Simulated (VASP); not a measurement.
# CdIr (CdIr in the L11 ordering) (R-3m) in VASP: a series of runs

CdIr (CdIr in the L11 ordering) is run at these levels: PBEsol; tasks: single point, relaxation of cell and atoms.

Program: VASP 6.6.1. These are calculated values, not measurements. Logs are shortened: lines on timing, memory, paths and dates and some standing lists are left out, and cuts for length are marked.

### 1 The cell of the first run

It takes space group R-3m (No. 166, trigonal). The conventional cell has a = 2.855 Å, b = 2.855 Å, c = 13.634 Å, α = 90.00°, β = 90.00°, γ = 120.00°. Within 3.7 Å of Cd (site symmetry -3m) lie 6 Ir at 2.81 Å and 6 Cd at 2.85 Å. Ir (site symmetry -3m) has 6 Cd at 2.81 Å and 6 Ir at 2.85 Å within 3.7 Å.

### 2 Single point, PBEsol

The input, INCAR:

```
  PREC = Accurate
  ENCUT = 520
  EDIFF = 1E-7
  ISMEAR = 0
  SIGMA = 0.1
  LREAL = False
  LASPH = True
  NELM = 100
  ALGO = Normal
  ISIF = 2
  LWAVE = False
  LCHARG = True
  GGA = PS
  LELF = True
  LVHAR = True
  NBANDS = 18
```

The input, KPOINTS:

```
regular mesh
0
Gamma
  12 12 12
```

The input, POSCAR:

```
CdIr
1.0
    3.9695501404      1.9510475851      1.9510475851
    1.9510475851      3.9695501404      1.9510475851
    1.9510475851      1.9510475851      3.9695501404
Cd Ir
1 1
Direct
    0.0000000000      0.0000000000      0.0000000000
    0.5000000000      0.5000000000      0.5000000000
```

Potentials or basis: VASP PAW PBE potentials, release 64 (Cd, Ir).

Run with:

```sh
$ cat potpaw_PBE.64/Cd/POTCAR potpaw_PBE.64/Ir/POTCAR > POTCAR
$ mpirun -np 1 vasp_std > vasp.out
```

OUTCAR:

```text
PREC = Accurate
   ENCUT = 520
   EDIFF = 1E-7
   ISMEAR = 0
   LREAL = False
   LASPH = True
   NELM = 100
   ISIF = 2
   GGA = PS

 ion  position               nearest neighbor table
   1  0.000  0.000  0.000-   2 2.81   2 2.81   2 2.81   2 2.81   2 2.81   2 2.81
   2  0.500  0.500  0.500-   1 2.81   1 2.81   1 2.81   1 2.81   1 2.81   1 2.81

  LATTYP: Found a trigonal (rhomboedric) cell.
 ALAT       =     4.8343046735
 COS(alpha) =     0.8256625971

  Lattice vectors:

 A1 = (   3.9695501404,   1.9510475851,   1.9510475851)
 A2 = (   1.9510475851,   3.9695501404,   1.9510475851)
 A3 = (   1.9510475851,   1.9510475851,   3.9695501404)

Analysis of symmetry for initial positions (statically):
=====================================================================
 Subroutine PRICEL returns:
 Original cell was already a primitive cell.

 Routine SETGRP: Setting up the symmetry group for a
 trigonal (rhombohedral) supercell.

 Subroutine GETGRP returns: Found 12 space group operations
 (whereof 12 operations were pure point group operations)
 out of a pool of 12 trial point group operations.

The static configuration has the point symmetry D_3d.

Analysis of symmetry for dynamics (positions and initial velocities):
=====================================================================
 Subroutine PRICEL returns:
 Original cell was already a primitive cell.

 Routine SETGRP: Setting up the symmetry group for a
 trigonal (rhombohedral) supercell.

 Subroutine GETGRP returns: Found 12 space group operations
 (whereof 12 operations were pure point group operations)
 out of a pool of 12 trial point group operations.

The dynamic configuration has the point symmetry D_3d.

 Subroutine INISYM returns: Found 12 space group operations
 (whereof 12 operations are pure point group operations),
 and found     1 'primitive' translations

----------------------------------------------------------------------------------------

                                     Primitive cell

  volume of cell :      32.0719

  direct lattice vectors                    reciprocal lattice vectors
     3.969550140  1.951047585  1.951047585     0.372623923 -0.122792839 -0.122792839
     1.951047585  3.969550140  1.951047585    -0.122792839  0.372623923 -0.122792839
     1.951047585  1.951047585  3.969550140    -0.122792839 -0.122792839  0.372623923

  length of vectors
     4.834304673  4.834304673  4.834304673     0.411101874  0.411101874  0.411101874

  position of ions in fractional coordinates (direct lattice)
     0.000000000  0.000000000  0.000000000
     0.500000000  0.500000000  0.500000000

  ion indices of the primitive-cell ions
   primitive index   ion index
                 1           1
                 2           2

----------------------------------------------------------------------------------------

 KPOINTS: regular mesh

Automatic generation of k-mesh.
 Grid dimensions read from file:
 generate k-points for:   12   12   12

 Generating k-lattice:

  Cartesian coordinates                     Fractional coordinates (reciprocal lattice)
     0.031051994 -0.010232737 -0.010232737     0.083333333  0.000000000  0.000000000
    -0.010232737  0.031051994 -0.010232737     0.000000000  0.083333333  0.000000000
    -0.010232737 -0.010232737  0.031051994     0.000000000  0.000000000  0.083333333

  Length of vectors
     0.034258489  0.034258489  0.034258489

  Shift w.r.t. Gamma in fractional coordinates (k-lattice)
     0.000000000  0.000000000  0.000000000

 Subroutine IBZKPT returns following result:
 ===========================================

 Found    189 irreducible k-points:

 Following reciprocal coordinates:
            Coordinates               Weight
  0.000000  0.000000  0.000000      1.000000
  0.083333  0.000000  0.000000      6.000000
  0.166667  0.000000  0.000000      6.000000
  0.250000  0.000000  0.000000      6.000000
  0.333333  0.000000  0.000000      6.000000
  0.416667  0.000000  0.000000      6.000000
[... 16 lines left out ...]
  0.500000  0.166667 -0.000000     12.000000
 -0.416667  0.166667  0.000000     12.000000
 [... further k-points ...]
   k-points           NKPTS =    189   k-points in BZ     NKDIM =    189   number of bands    NBANDS=     18
   number of dos      NEDOS =    301   number of ions     NIONS =      2
   total plane-waves  NPLWV =  46656
   dimension x,y,z NGX =    36 NGY =   36 NGZ =   36
   dimension x,y,z NGXF=    72 NGYF=   72 NGZF=   72
   ions per type =               1   1
   NGX,Y,Z   is equivalent  to a cutoff of  12.38, 12.38, 12.38 a.u.
   NGXF,Y,Z  is equivalent  to a cutoff of  24.76, 24.76, 24.76 a.u.
 SYSTEM =  unknown system
   PREC   = accura    normal or accurate (medium, high low for compatibility)
   ISTART =      0    job   : 0-new  1-cont  2-samecut
   ICHARG =      2    charge: 1-file 2-atom 10-const
   ISPIN  =      1    spin polarized calculation?
   LNONCOLLINEAR =      F non collinear calculations
   LSORBIT =      F    spin-orbit coupling
   LASPH  =      T    aspherical Exc in radial PAW
   ENCUT  =  520.0 eV  38.22 Ry    6.18 a.u.   8.99  8.99  8.99*2*pi/ulx,y,z
   NELM   =    100;   NELMIN=  2; NELMDL= -5     # of ELM steps
   EDIFF  = 0.1E-06   stopping-criterion for ELM
   LREAL  =      F    real-space projection
   EDIFFG = 0.1E-05   stopping-criterion for IOM
   NSW    =      0    number of steps for IOM
   IBRION =     -1    ionic relax: 0-MD 1-quasi-New 2-CG
   NFREE  =      0    steps in history (QN), initial steepest desc. (CG)
   ISIF   =      2    stress and relaxation
   ISYM   =      2    0-nonsym 1-usesym 2-fastsym
   POTIM  = 0.5000    time-step for ionic-motion
   TEBEG  =    0.0;   TEEND  =   0.0 temperature during run
   PSTRESS=    0.0 pullay stress
   NELECT =      21.0000    total number of electrons
   NUPDOWN=      -1.0000    fix difference up-down
   EMIN   =  10.00;   EMAX   =-10.00  energy-range for DOS
   EFERMI =   0.00;   METHOD = LEGACY
   ISMEAR =     0;   SIGMA  =   0.10  broadening in eV -4-tet -1-fermi 0-gaus
   EFERMI_NEDOS =   21; number of points for ismear=-14 and -15
   IALGO  =     38    algorithm
   IMIX   =      4    mixing-type and parameters
     AMIX     =   0.40;   BMIX     =  1.00
     AMIX_MAG =   1.60;   BMIX_MAG =  1.00
  volume/ion in A,a.u.               =      16.04       108.22
  Fermi-wavevector in a.u.,A,eV,Ry     =   1.421586  2.686409 27.496116  2.020908
  Thomas-Fermi vector in A             =   2.542380
   LORBIT       =      0    0 simple, 1 ext, 2 COOP (PROOUT), +10 PAW based schemes
   GGA     = PS    functional components
   LHFCALC =     F    Hartree Fock is set to
   AEXX    =    0.0000 exact exchange contribution
   IVDW    =     0    specifies the selected vdW correction
   LEPSILON=     F    determine dielectric tensor
   LRPA    =     F    only Hartree local field effects (RPA)
 non-spin polarized calculation
 Gauss-broadening in eV      SIGMA  =   0.10
  energy-cutoff  :      520.00
  volume of cell :       32.07
 maximum number of plane-waves:       880
   NGX = 17   NGY = 17   NGZ = 17

 number of electron      21.0000000 magnetization

 Free energy of the ion-electron system (eV)
  ---------------------------------------------------
  ext. energy  EPLUGINS =         0.00000000
  ---------------------------------------------------
  free energy    TOTEN  =       -10.57737286 eV

  energy without entropy =      -10.56795360  energy(sigma->0) =      -10.57266323

 E-fermi :   6.1074     XC(G=0): -13.1084

 val. band max:        6.1037827981   @ k =   0.3333   0.0833   0.0000
 cond. band min:       6.1115665217   @ k =   0.0000   0.0000   0.0000
 fundamental gap:      0.0077837236
 Fermi energy:         6.1074388519

 k-point     1 :       0.0000    0.0000    0.0000
  band No.  band energies     occupation
      1      -4.0830      2.00000
      2      -3.6251      2.00000
      3      -3.1120      2.00000
      4      -3.1120      2.00000
      5      -2.2433      2.00000
      6      -2.2433      2.00000
[... 10 lines left out ...]
     17      22.8894      0.00000
     18      25.7993      0.00000

 k-point     2 :       0.0833    0.0000    0.0000
  band No.  band energies     occupation
      1      -3.8942      2.00000
      2      -3.5134      2.00000
      3      -3.1477      2.00000
      4      -3.0289      2.00000
      5      -2.3311      2.00000
      6      -2.2525      2.00000
[... 10 lines left out ...]
     17      22.5192      0.00000
     18      24.5408      0.00000

 k-point     3 :       0.1667    0.0000    0.0000
  band No.  band energies     occupation
      1      -3.5963      2.00000
      2      -3.2218      2.00000
      3      -2.9766      2.00000
      4      -2.7958      2.00000
      5      -2.5519      2.00000
      6      -2.2775      2.00000
[... 10 lines left out ...]
     17      21.7535      0.00000
     18      22.9536      0.00000

 k-point     4 :       0.2500    0.0000    0.0000
  band No.  band energies     occupation
      1      -3.6653      2.00000
      2      -2.9705      2.00000
      3      -2.8440      2.00000
      4      -2.4676      2.00000
      5      -2.3055      2.00000
      6      -1.9704      2.00000
[... 375 lines left out ...]
      4      -2.5592      2.00000
      5      -2.3237      2.00000
      6       0.3408      2.00000
[... 10 lines left out ...]
     17      18.9717      0.00000
     18      22.3111      0.00000

 k-point    23 :       0.5000    0.1667   -0.0000
  band No.  band energies     occupation
      1      -3.6211      2.00000
      2      -3.2565      2.00000
      3      -2.6654      2.00000
      4      -2.5627      2.00000
      5      -2.2323      2.00000
      6       1.3475      2.00000
[... 10 lines left out ...]
     17      17.4888      0.00000
     18      20.3827      0.00000

 k-point    24 :      -0.4167    0.1667    0.0000
  band No.  band energies     occupation
      1      -3.6657      2.00000
      2      -3.2732      2.00000
      3      -2.6975      2.00000
      4      -2.4449      2.00000
      5      -2.2199      2.00000
      6       1.5161      2.00000
[... 10 lines left out ...]
     17      17.2753      0.00000
     18      20.2183      0.00000

 [... further k-points ...]

------------------------ aborting loop because EDIFF is reached ----------------------------------------

  FORCE on cell =-STRESS in cart. coord.  units (eV):
  Direction    XX          YY          ZZ          XY          YZ          ZX
  --------------------------------------------------------------------------------------
  -------------------------------------------------------------------------------------
  Total        0.2703493      0.2703493      0.2703493      0.0414407      0.0414407      0.0414407
  in kB       13.5055340     13.5055340     13.5055340      2.0702035      2.0702035      2.0702035
  external PRESSURE =      13.5055340 kB  Pullay stress =       0.0000000 kB

 VOLUME and BASIS-vectors are now :
 -----------------------------------------------------------------------------
  energy-cutoff  :      520.00
  volume of cell :       32.07
      direct lattice vectors                 reciprocal lattice vectors
     3.969550140  1.951047585  1.951047585     0.372623923 -0.122792839 -0.122792839
     1.951047585  3.969550140  1.951047585    -0.122792839  0.372623923 -0.122792839
     1.951047585  1.951047585  3.969550140    -0.122792839 -0.122792839  0.372623923

 POSITION                                       TOTAL-FORCE (eV/Angst)
 -----------------------------------------------------------------------------------
      0.00000      0.00000      0.00000         0.000000     -0.000000      0.000000
      3.93582      3.93582      3.93582        -0.000000      0.000000     -0.000000
 -----------------------------------------------------------------------------------
    total drift:                                0.000000     -0.000000     -0.000000

  FREE ENERGIE OF THE ION-ELECTRON SYSTEM (eV)
  ---------------------------------------------------
  free  energy   TOTEN  =       -10.5773728624 eV

  energy  without entropy=      -10.5679536046  energy(sigma->0) =      -10.57266323
```

It took 72 s on 1 thread of Intel Xeon 6975P-C (Granite Rapids), shared host; peak memory 0.29 GiB.

Results:

* Free energy: -10.5774 eV
* Pressure: 1.4 GPa

Stress tensor (GPa, compression positive):
```
1.35 0.21 0.21
0.21 1.35 0.21
0.21 0.21 1.35
```

Caveat: the PAW data sets were made with another functional, which shifts forces and pressure a little; spin-orbit coupling is left out, which moves the levels of the heavy elements.

### 3 Single point, PBEsol

The input, INCAR:

```
SYSTEM = CdIr
ALGO = Normal
EDIFF = 1E-7
ENCUT = 520
GGA = PS
ISIF = 2
ISMEAR = 1
LASPH = .True.
LCHARG = .False.
LREAL = .False.
LWAVE = .False.
NBANDS = 18
NELM = 80
PREC = Accurate
SIGMA = 0.2
```

The input, KPOINTS:

```
k-points
0
Gamma
  12 12 12
  0 0 0
```

The input, POSCAR:

```
CdIr
1.0
    3.9694689259      1.9510665541      1.9510665541
    1.9510665541      3.9694689259      1.9510665541
    1.9510665541      1.9510665541      3.9694689259
Cd Ir
1 1
Direct
    0.0000000000      0.0000000000      0.0000000000
    0.5000000000      0.5000000000      0.5000000000
```

Potentials or basis: VASP PAW PBE potentials, release 64 (Cd, Ir).

Run with:

```sh
$ cat potpaw_PBE.64/Cd/POTCAR potpaw_PBE.64/Ir/POTCAR > POTCAR
$ mpirun -np 1 vasp_std > vasp.out
```

OUTCAR:

```text
SYSTEM = CdIr
   EDIFF = 1E-7
   ENCUT = 520
   GGA = PS
   ISIF = 2
   ISMEAR = 1
   LASPH = .True.
   LREAL = .False.
   NELM = 80
   PREC = Accurate

 ion  position               nearest neighbor table
   1  0.000  0.000  0.000-   2 2.81   2 2.81   2 2.81   2 2.81   2 2.81   2 2.81
   2  0.500  0.500  0.500-   1 2.81   1 2.81   1 2.81   1 2.81   1 2.81   1 2.81

  LATTYP: Found a trigonal (rhomboedric) cell.
 ALAT       =     4.8342532982
 COS(alpha) =     0.8256761972

  Lattice vectors:
[... 691 lines left out ...]

------------------------ aborting loop because EDIFF is reached ----------------------------------------

  FORCE on cell =-STRESS in cart. coord.  units (eV):
  Direction    XX          YY          ZZ          XY          YZ          ZX
  --------------------------------------------------------------------------------------
  -------------------------------------------------------------------------------------
  Total        0.2702621      0.2702621      0.2702621      0.0415318      0.0415318      0.0415318
  in kB       13.5025897     13.5025897     13.5025897      2.0749754      2.0749754      2.0749754
  external PRESSURE =      13.5025897 kB  Pullay stress =       0.0000000 kB

 VOLUME and BASIS-vectors are now :
 -----------------------------------------------------------------------------
  energy-cutoff  :      520.00
  volume of cell :       32.07
      direct lattice vectors                 reciprocal lattice vectors
     3.969468926  1.951066554  1.951066554     0.372640549 -0.122800803 -0.122800803
     1.951066554  3.969468926  1.951066554    -0.122800803  0.372640549 -0.122800803
     1.951066554  1.951066554  3.969468926    -0.122800803 -0.122800803  0.372640549

 POSITION                                       TOTAL-FORCE (eV/Angst)
 -----------------------------------------------------------------------------------
      0.00000      0.00000      0.00000        -0.000000     -0.000000      0.000000
      3.93580      3.93580      3.93580         0.000000      0.000000     -0.000000
 -----------------------------------------------------------------------------------
    total drift:                                0.000000     -0.000000     -0.000000

  FREE ENERGIE OF THE ION-ELECTRON SYSTEM (eV)
  ---------------------------------------------------
  free  energy   TOTEN  =       -10.5740379180 eV

  energy  without entropy=      -10.5711059019  energy(sigma->0) =      -10.57306058
```

OSZICAR:

```text
N       E                     dE             d eps       ncg     rms          rms(c)
DAV:   1     0.160118102068E+03    0.16012E+03   -0.10777E+04  7044   0.116E+03
DAV:   2    -0.724854544239E+01   -0.16737E+03   -0.15738E+03  6836   0.320E+02
DAV:   3    -0.111954088945E+02   -0.39469E+01   -0.39221E+01  8146   0.579E+01
DAV:   4    -0.112207460717E+02   -0.25337E-01   -0.25330E-01  7758   0.410E+00
DAV:   5    -0.112211881035E+02   -0.44203E-03   -0.44202E-03  7740   0.564E-01    0.127E+01
DAV:   6    -0.106879135292E+02    0.53327E+00   -0.70132E-01  8096   0.123E+01    0.742E+00
DAV:   7    -0.105791225557E+02    0.10879E+00   -0.21998E-01  7582   0.483E+00    0.253E+00
DAV:   8    -0.105745346521E+02    0.45879E-02   -0.29276E-02  7976   0.195E+00    0.294E-01
DAV:   9    -0.105740908780E+02    0.44377E-03   -0.13160E-03  7228   0.307E-01    0.121E-01
DAV:  10    -0.105740439686E+02    0.46909E-04   -0.21106E-04  8046   0.179E-01    0.964E-02
DAV:  11    -0.105740376019E+02    0.63667E-05   -0.18804E-05  7320   0.477E-02    0.131E-02
DAV:  12    -0.105740379971E+02   -0.39520E-06   -0.57248E-07  8002   0.679E-03    0.819E-03
DAV:  13    -0.105740379180E+02    0.79079E-07   -0.47963E-08  3824   0.269E-03
   1 F= -.10574038E+02 E0= -.10573061E+02  d E =-.293202E-02
```

stdout:

```text
POSCAR found type information on POSCAR CdIr
 POSCAR found :  2 types and       2 ions
 scaLAPACK will be used
 -----------------------------------------------------------------------------
|                                                                             |
|                                                                             |
|     You enforced a specific xc type in the INCAR file but a different       |
|     I HOPE YOU KNOW WHAT YOU ARE DOING!                                     |
|                                                                             |
 -----------------------------------------------------------------------------

 LDA part: xc-table for (Slater+PW92), standard interpolation
 POSCAR, INCAR and KPOINTS ok, starting setup
 FFT: planning ... GRIDC
 FFT: planning ... GRID_SOFT
 FFT: planning ... GRID
 WAVECAR not read
 entering main loop
```

Wall time 62 s (1 thread of Intel Xeon 6975P-C (Granite Rapids), shared host); peak memory 0.29 GiB.

Results:

```
Free energy : -10.5740 eV
Pressure    : 1.4 GPa
```

Caveat: the PAW data sets were made with another functional, which shifts forces and pressure a little; spin-orbit coupling is left out, which moves the levels of the heavy elements.

[end of part 1 of 2]
